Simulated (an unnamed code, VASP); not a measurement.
**Cu (generalised stacking fault on (111) of Cu): VASP beside the unnamed code**

One calculation is typed for both programs; each brings its own data sets. How far apart do they land? The cell is taken from a series of runs on this material, whose earlier steps may have relaxed, scaled, displaced or heated it; both programs get it as it stands.

Method: plane waves, with VASP 6.6.1 beside it; r2SCAN, in the unnamed code.

### Step 1. The starting structure

The cell holds 12 atoms: 12 Cu. Its edges and angles: a = 2.570 Å, b = 2.570 Å, c = 25.228 Å, α = 92.9°, β = 87.1°, γ = 120.0°. It derives from Cu. 48 atoms of Cu, stacked on (1 1 1); one fault a cell: the periodic image above is shifted rigidly by 1.484 A along the in-plane vector of length 4.452 A (<112> type); atoms relaxed along the normal alone with the MACE-MP-0b2 potential. Lattice constants are starting values near those of PBE. Folded to one surface cell (a quarter of the atoms). The structure's axis is c.

Structure file:

```
Cu
1.0
     2.57034    0.00000    0.00000
    -1.28516    2.22598    0.00000
     1.28517   -0.74199   25.18402
Cu
12
Cartesian
  2.5703 0.0000 5.0000
  0.0000 1.4839 7.0987
  1.2852 0.7420 9.1975
  2.5703 0.0000 11.2960
  0.0000 1.4839 13.3948
  1.2852 0.7420 15.4935
  2.5703 0.0000 17.5920
  0.0000 1.4839 19.6908
  1.2852 0.7420 21.7895
  2.5703 0.0000 23.8881
  2.5703 0.0000 0.8027
  0.0000 1.4839 2.9015
```

### Step 2. VASP: single point, r2SCAN

A single point takes one fixed geometry, so differences don't come from the geometry; what else differs is listed under the comparison.

Lines of VASP's logs that name or quote its potential files are left out.

INCAR reads:

```
SYSTEM = Cu
PREC = Accurate
ENCUT = 580
EDIFF = 1E-06
NELM = 120
ISMEAR = -1
SIGMA = 0.1
LREAL = .FALSE.
ALGO = Normal
METAGGA = R2SCAN
LASPH = .TRUE.
NBANDS = 81
LORBIT = 11
LWAVE = .FALSE.
LCHARG = .FALSE.
ISIF = 2
GGA_COMPAT = .FALSE.
LMIXTAU = .TRUE.
KPAR = 2
```

POSCAR reads:

```
Cu
1.0
    2.5703400000      0.0000000000      0.0000000000
   -1.2851600000      2.2259800000      0.0000000000
    1.2851700000     -0.7419900000     25.1840200000
Cu
12
Direct
    0.9338100000      0.0661600000      0.1985400000
    0.2393650000      0.7606050000      0.2818750000
    0.5449200000      0.4550500000      0.3652100000
    0.8504766667      0.1494933333      0.4485400000
    0.1560316667      0.8439383333      0.5318750000
    0.4615866667      0.5383833333      0.6152100000
    0.7671433333      0.2328266667      0.6985400000
    0.0726983333      0.9272716667      0.7818750000
    0.3782533333      0.6217166667      0.8652100000
    0.6838100000      0.3161600000      0.9485400000
    0.9893650000      0.0106050000      0.0318750000
    0.2949200000      0.7050500000      0.1152100000
```

KPOINTS reads:

```
Automatic mesh
0
Gamma
12 12 1
0 0 0
```

Potentials, in the order of the species: Cu (PBE family, release 64).

Launch:

```
$ mpirun -np 2 vasp_std
```

Numbers of over 12 decimals in the logs are rounded to 6 here.

The log of the run:

```text
[banner, memory and clock lines left out]
running    2 mpi-ranks, on    1 nodes
 distrk:  each k-point on    1 cores,    2 groups
 distr:  one band on    1 cores,    1 groups

 POSCAR found type information on POSCAR Cu
 POSCAR found :  1 types and      12 ions
|                                                                             |
|               ----> ADVICE to this user running VASP <----                  |
|                                                                             |
|     You enforced a specific xc type in the INCAR file but a different       |
|     [... a line on the potential file left out ...]
|     I HOPE YOU KNOW WHAT YOU ARE DOING!                                     |
|                                                                             |

 LDA part: xc-table for (None), standard interpolation
|                                                                             |
|           W    W    AA    RRRRR   N    N  II  N    N   GGGG   !!!           |
|           W    W   A  A   R    R  NN   N  II  NN   N  G    G  !!!           |
|           W    W  A    A  R    R  N N  N  II  N N  N  G       !!!           |
|           W WW W  AAAAAA  RRRRR   N  N N  II  N  N N  G  GGG   !            |
|           WW  WW  A    A  R   R   N   NN  II  N   NN  G    G                |
|           W    W  A    A  R    R  N    N  II  N    N   GGGG   !!!           |
|                                                                             |
|     Your reciprocal lattice and k-lattice belong to different lattice       |
|     classes:                                                                |
|                                                                             |
|        The reciprocal lattice is rhombohedral (trigonal),                   |
|        whereas your k-lattice is base-centered monoclinic.                  |
|                                                                             |
|     Results are often still useful ...                                      |
|                                                                             |

 POSCAR, INCAR and KPOINTS ok, starting setup
 FFT: planning ... GRIDC
 FFT: planning ... GRID_SOFT
 FFT: planning ... GRID
 WAVECAR not read
 entering main loop
       N       E                     dE             d eps       ncg     rms          rms(c)
DAV:   1     0.132378210602E+04    0.13238E+04   -0.59816E+04  6966   0.327E+03
DAV:   2     0.979936828421E+02   -0.12258E+04   -0.11851E+04  6966   0.615E+02
DAV:   3    -0.145142876616E+03   -0.24314E+03   -0.22635E+03  6998   0.296E+02
DAV:   4    -0.160361692885E+03   -0.15219E+02   -0.14818E+02  7625   0.101E+02
DAV:   5    -0.160642158262E+03   -0.28047E+00   -0.27999E+00  7906   0.158E+01    0.270E+01
DAV:   6    -0.147378728319E+03    0.13263E+02   -0.12942E+02  7836   0.147E+02    0.144E+01
DAV:   7    -0.142998985185E+03    0.43797E+01   -0.25266E+01  8180   0.112E+02    0.616E+00
DAV:   8    -0.142079206313E+03    0.91978E+00   -0.12249E+01  9315   0.731E+01    0.144E+00
DAV:   9    -0.138964937153E+03    0.31143E+01   -0.21995E+00  9855   0.241E+01    0.210E+00
DAV:  10    -0.137401535290E+03    0.15634E+01   -0.11735E+00  8018   0.230E+01    0.188E+00
DAV:  11    -0.137009464705E+03    0.39207E+00   -0.17804E-01  7932   0.545E+00    0.135E+00
DAV:  12    -0.136560402169E+03    0.44906E+00   -0.33662E-02  8155   0.269E+00    0.100E+00
DAV:  13    -0.135338304620E+03    0.12221E+01   -0.10667E-01  7832   0.493E+00    0.232E-01
DAV:  14    -0.135094531703E+03    0.24377E+00   -0.19068E-02  7986   0.135E+00    0.271E-01
[...]
DAV:  38    -0.129812511530E+03    0.74013E-04   -0.46561E-06  6720   0.283E-02    0.220E-01
DAV:  39    -0.129812572059E+03   -0.60529E-04   -0.76912E-04  8878   0.369E-01    0.155E-01
DAV:  40    -0.129812252715E+03    0.31934E-03   -0.69159E-04  8028   0.371E-01    0.805E-02
DAV:  41    -0.129812174990E+03    0.77725E-04   -0.17302E-04  8274   0.117E-01    0.712E-02
DAV:  42    -0.129812123373E+03    0.51617E-04   -0.35935E-05  8546   0.876E-02    0.586E-02
DAV:  43    -0.129812266794E+03   -0.14342E-03   -0.11860E-04  9094   0.191E-01    0.264E-02
DAV:  44    -0.129812231996E+03    0.34798E-04   -0.30397E-05  9478   0.604E-02    0.269E-02
DAV:  45    -0.129812231220E+03    0.77630E-06   -0.23370E-06  5466   0.147E-02
   1 F= -.12981223E+03 E0= -.12974473E+03  d E =-.135006E+00
```

Hardware: 2 MPI ranks of Intel Xeon Platinum 8259CL at 2.50GHz (Skylake/Cascade Lake), shared host.

OUTCAR, selected parts (step 2):

```text
ion  position               nearest neighbor table
   1  0.934  0.066  0.199-  12 2.57  12 2.57  12 2.57   2 2.57   2 2.57   2 2.57
   2  0.239  0.761  0.282-   1 2.57   3 2.57   3 2.57   1 2.57   1 2.57   3 2.57
   3  0.545  0.455  0.365-   4 2.57   4 2.57   4 2.57   2 2.57   2 2.57   2 2.57
   4  0.850  0.149  0.449-   3 2.57   3 2.57   3 2.57   5 2.57   5 2.57   5 2.57
   5  0.156  0.844  0.532-   4 2.57   6 2.57   6 2.57   4 2.57   4 2.57   6 2.57
   6  0.462  0.538  0.615-   7 2.57   7 2.57   7 2.57   5 2.57   5 2.57   5 2.57
   7  0.767  0.233  0.699-   6 2.57   6 2.57   6 2.57   8 2.57   8 2.57   8 2.57
   8  0.073  0.927  0.782-   9 2.57   7 2.57   9 2.57   7 2.57   7 2.57   9 2.57
   9  0.378  0.622  0.865-  10 2.57  10 2.57  10 2.57   8 2.57   8 2.57   8 2.57
  10  0.684  0.316  0.949-   9 2.57   9 2.57   9 2.57  11 2.57  11 2.57  11 2.57
  11  0.989  0.011  0.032-  10 2.57  12 2.57  12 2.57  10 2.57  10 2.57  12 2.57
  12  0.295  0.705  0.115-   1 2.57   1 2.57   1 2.57  11 2.57  11 2.57  11 2.57

  LATTYP: Found a trigonal (rhomboedric) cell.
 ALAT       =    25.2277048041
 COS(alpha) =     0.9948096404

 Subroutine GETGRP returns: Found 12 space group operations
 (whereof  2 operations were pure point group operations)

The static configuration has the point symmetry C_1h.
 The point group associated with its full space group is D_3d.

 Found     43 irreducible k-points:

   k-points           NKPTS =     43   k-points in BZ     NKDIM =     43   number of bands    NBANDS=     81

   dimension x,y,z NGX =    20 NGY =   20 NGZ =  200
   dimension x,y,z NGXF=    40 NGYF=   40 NGZF=  400

   ENCUT  =  580.0 eV  42.63 Ry    6.53 a.u.   5.05  5.05 49.54*2*pi/ulx,y,z

   NELECT =     132.0000    total number of electrons

 k-points in reciprocal lattice and weights: Automatic mesh
   0.00000000  0.00000000  0.00000000       0.007
   0.08333333 -0.00000000  0.00000000       0.028
   0.16666667  0.00000000  0.00000000       0.028
   0.25000000  0.00000000 -0.00000000       0.028
   0.33333333  0.00000000 -0.00000000       0.028
   0.41666667  0.00000000 -0.00000000       0.028
   0.50000000  0.00000000 -0.00000000       0.014
   0.08333333  0.08333333  0.00000000       0.014
   0.16666667  0.08333333  0.00000000       0.028
[...]
-0.41666667  0.41666667  0.00000000       0.014
   0.50000000  0.50000000 -0.00000000       0.007

 average (electrostatic) potential at core
       1 -69.4495       2 -69.4735       3 -69.4752       4 -69.4746       5 -69.4768
       6 -69.4768       7 -69.4766       8 -69.4767       9 -69.4749      10 -69.4752
      11 -69.4735      12 -69.4496

 E-fermi :   7.1420

 k-point     1 :       0.0000    0.0000    0.0000
  band No.  band energies     occupation
    ...
     68       5.4073      2.00000
     69       5.4073      2.00000
     70       5.4612      2.00000
     71       5.4612      2.00000
     72       6.2039      1.99983
     73      11.0805      0.00000
     74      12.7562      0.00000
     75      12.7585      0.00000
     76      16.0822      0.00000
     77      16.0837      0.00000
    ...

 k-point     2 :       0.0833   -0.0000    0.0000
  band No.  band energies     occupation
    ...
     68       5.4632      2.00000
     69       5.5608      2.00000
     70       6.1259      1.99992
     71       6.2460      1.99974
     72       7.0540      1.41341
     73      11.1470      0.00000
     74      12.8202      0.00000
     75      12.9775      0.00000
     76      16.1581      0.00000
     77      16.3608      0.00000
    ...

 k-point     3 :       0.1667    0.0000    0.0000
  band No.  band energies     occupation
    ...
     66       5.4810      2.00000
     67       5.5341      2.00000
     68       5.7788      2.00000
     69       6.1564      1.99990
     70       7.0368      1.48235
     71       7.3211      0.28585
     72       8.4065      0.00001
     73      11.3756      0.00000
     74      13.1876      0.00000
     75      13.5097      0.00000
    ...

  Total       -4.8305231     -4.8305242     -5.2644842     -0.0000217     -0.0000007     -0.0000007
  in kB      -53.7115709    -53.7115836    -58.5368727     -0.0002413     -0.0000077     -0.0000077
  external PRESSURE =     -55.3200091 kB  Pullay stress =       0.0000000 kB

  energy-cutoff  :      580.00
  volume of cell :      144.09
      direct lattice vectors                 reciprocal lattice vectors
     2.570340000  0.000000000  0.000000000     0.389053588  0.224618420 -0.013235988
    -1.285160000  2.225980000  0.000000000     0.000000000  0.449240335  0.013235847
     1.285170000 -0.741990000 25.184020000     0.000000000  0.000000000  0.039707719

 POSITION                                       TOTAL-FORCE (eV/Angst)
 -----------------------------------------------------------------------------------
      2.57034     -0.00004      5.00004         0.000000      0.000000      0.026866
      0.00001      1.48394      7.09875         0.000000      0.000000      0.019084
      1.28517      0.74195      9.19746        -0.000000     -0.000000     -0.003644
      2.57034     -0.00004     11.29604        -0.000000     -0.000000     -0.002418
      0.00001      1.48394     13.39475        -0.000000     -0.000000     -0.001118
      1.28518      0.74195     15.49346         0.000000      0.000000      0.000411
      2.57034     -0.00004     17.59205        -0.000000     -0.000000     -0.000411
      0.00001      1.48394     19.69076         0.000000      0.000000      0.001118
      1.28518      0.74195     21.78947         0.000000      0.000000      0.002418
      2.57034     -0.00004     23.88805         0.000000      0.000000      0.003644
      2.57034     -0.00004      0.80274        -0.000000     -0.000000     -0.019084
      0.00001      1.48394      2.90145        -0.000000     -0.000000     -0.026866
 -----------------------------------------------------------------------------------
    total drift:                                0.001267     -0.000747     -0.000887

  FREE ENERGIE OF THE ION-ELECTRON SYSTEM (eV)
  ---------------------------------------------------
  free  energy   TOTEN  =      -129.8122312199 eV

  energy  without entropy=     -129.6772248244  energy(sigma->0) =     -129.74472802

 total charge
# of ion       s       p       d       tot
------------------------------------------
    1        0.451   0.386   9.194  10.032
    2        0.451   0.387   9.191  10.030
    3        0.451   0.388   9.191  10.030
    4        0.451   0.387   9.191  10.030
    5        0.451   0.387   9.192  10.030
    6        0.451   0.387   9.191  10.030
    7        0.451   0.387   9.191  10.030
    8        0.451   0.387   9.192  10.030
    9        0.451   0.387   9.191  10.030
   10        0.451   0.388   9.191  10.030
   11        0.451   0.387   9.191  10.030
   12        0.451   0.386   9.194  10.032
--------------------------------------------------
tot          5.417   4.647 110.301 120.364

[... 3 further parts left out ...]
```

The run ends at a pressure of -5.53 GPa, with forces up to 0.027 eV/Å.

(Continued in part 2 of 2.)

[Lines on the potential files, build, host, timing and source positions are cut from VASP's logs without a mark.]

[Logs are printed without paths, hosts, clocks, repeated set-up lines and the standing remarks that a program may print on its own settings, such as how far it seeks lower states.]

[Hosts, paths, dates, database ids (printed as entryN), source tags and the programs' standing remarks are cut or masked in the printed files.]

[VASP runs that did not converge can be left out without a line of their own.]
